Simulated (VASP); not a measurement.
Calculation: PBEsol GGA, VASP's PBE PAW potentials (set 64) (plane waves; VASP).

Input for VASP

POSCAR:
```
MnAs
1
    0.0000000000     2.7411330835     2.7411330835
    2.7411330835     0.0000000000     2.7411330835
    2.7411330835     2.7411330835    -0.0000000000
Mn As
1 1
Direct
  0.0000000000   0.0000000000   0.0000000000
  0.2500000000   0.2500000000   0.2500000000
```

KPOINTS:
```
k-points along high-symmetry lines
15
Line-mode
Reciprocal
  0.000000   0.000000   0.000000 ! GAMMA
 -0.500000  -0.500000   0.000000 ! X

 -0.500000  -0.500000   0.000000 ! X
 -0.375000  -0.375000   0.250000 ! U

 -0.375000  -0.000000   0.375000 ! K
  0.000000   0.000000   0.000000 ! GAMMA

  0.000000   0.000000   0.000000 ! GAMMA
 -0.000000  -0.000000   0.500000 ! L

 -0.000000  -0.000000   0.500000 ! L
 -0.500000  -0.250000   0.250000 ! W

 -0.500000  -0.250000   0.250000 ! W
 -0.500000  -0.500000   0.000000 ! X
```

**INCAR**
```
! general
SYSTEM =MnAs
PREC   =Accurate
ENCUT  =400   ! plane-wave cut-off (eV)
LREAL  =.FALSE.   ! projection in real space or not
LASPH  =.TRUE.   ! aspherical one-centre terms
ICHARG =11

! electronic loop
EDIFF  =1E-7   ! SCF stop (eV)
NELM   =100
ALGO   =Normal
LMAXMIX=4   ! l cut-off of mixed one-centre charges

! smearing
ISMEAR =0
SIGMA  =0.05   ! width (eV)

! functional
GGA    =PS   ! PBEsol

! spin
ISPIN  =2   ! spin-polarised
MAGMOM =3.2 -0.2

! output
LWAVE  =.FALSE.
LCHARG =.FALSE.
LORBIT =11
```

POTCAR, in this order: Mn_pv As (PBE.64 set). Program: vasp_std. Read from the step before: CHGCAR.

The run wrote:

OSZICAR:
```
       N       E                     dE             d eps       ncg     rms          rms(c)
DAV:   1     0.971197129958E+02    0.97120E+02   -0.91602E+03  5968   0.984E+02
DAV:   2    -0.109515892915E+02   -0.10807E+03   -0.10373E+03  5841   0.271E+02
DAV:   3    -0.141570315746E+02   -0.32054E+01   -0.31919E+01  6338   0.542E+01
DAV:   4    -0.141907145354E+02   -0.33683E-01   -0.33681E-01  6850   0.553E+00
DAV:   5    -0.141914508617E+02   -0.73633E-03   -0.73632E-03  6751   0.800E-01
DAV:   6    -0.141914754224E+02   -0.24561E-04   -0.24561E-04  6766   0.139E-01
DAV:   7    -0.141914763537E+02   -0.93133E-06   -0.93102E-06  6968   0.270E-02
DAV:   8    -0.141914763912E+02   -0.37483E-07   -0.37859E-07  6602   0.524E-03
   1 F= -.14191476E+02 E0= -.14190747E+02  d E =-.145875E-02  mag=     3.2656
```

### OUTCAR
```



 magnetization (x)

# of ion       s       p       d       tot
------------------------------------------
    1        0.051   0.027   3.135   3.213
    2       -0.012  -0.174   0.017  -0.169
--------------------------------------------------
tot          0.039  -0.147   3.152   3.044
```
(Selected blocks of OUTCAR.)

### OUTCAR
```
 val. band max:        4.1207370985   @ k =  -0.4107  -0.4107   0.1786

 cond. band min:       4.1422613060   @ k =  -0.3750   0.0000   0.3750



 spin component 1

 k-point     1 :       0.0000    0.0000    0.0000
  band No.  band energies     occupation
      1     -45.2882      1.00000
      2     -45.2882      1.00000
      3     -45.2882      1.00000
      4      -7.6106      1.00000
      5       0.6683      1.00000
      6       0.6683      1.00000
      7       0.6683      1.00000
      8       1.9183      1.00000
      9       1.9183      1.00000
     10       7.6651      0.00000
     11       7.6651      0.00000
     12       7.6651      0.00000
     13       8.1454      0.00000
     14      11.3361      0.00000
     15      11.3361      0.00000

 k-point     2 :      -0.0357   -0.0357    0.0000
  band No.  band energies     occupation
      1     -45.2884      1.00000
      2     -45.2883      1.00000
      3     -45.2883      1.00000
      4      -7.5936      1.00000
      5       0.6501      1.00000
      6       0.6741      1.00000
      7       0.6741      1.00000
      8       1.9125      1.00000
      9       1.9209      1.00000
     10       7.3956      0.00000
     11       7.5786      0.00000
     12       7.5786      0.00000
     13       8.4379      0.00000
     14      11.2693      0.00000
     15      11.4348      0.00000

 k-point     3 :      -0.0714   -0.0714    0.0000
  band No.  band energies     occupation
      1     -45.2886      1.00000
      2     -45.2884      1.00000
      3     -45.2884      1.00000
      4      -7.5430      1.00000
      5       0.5968      1.00000
      6       0.6917      1.00000
      7       0.6917      1.00000
      8       1.8957      1.00000
      9       1.9288      1.00000
     10       6.9994      0.00000
     11       7.3441      0.00000
     12       7.3441      0.00000
     13       8.8904      0.00000
     14      11.0931      0.00000
...
```

The density is held fixed in this step and the k-points lie only along lines, so its total energy, stress and summed moments aren't those of the crystal. It is a metal: a spin-down band crosses the Fermi level, and the small distance between the printed band edges comes from the spacing of the k-points and is no gap.

The structure was generated: MnAs was put into the zinc blende type (F-43m), which need not be its known phase. It was relaxed first, which changed the volume by -22 %.
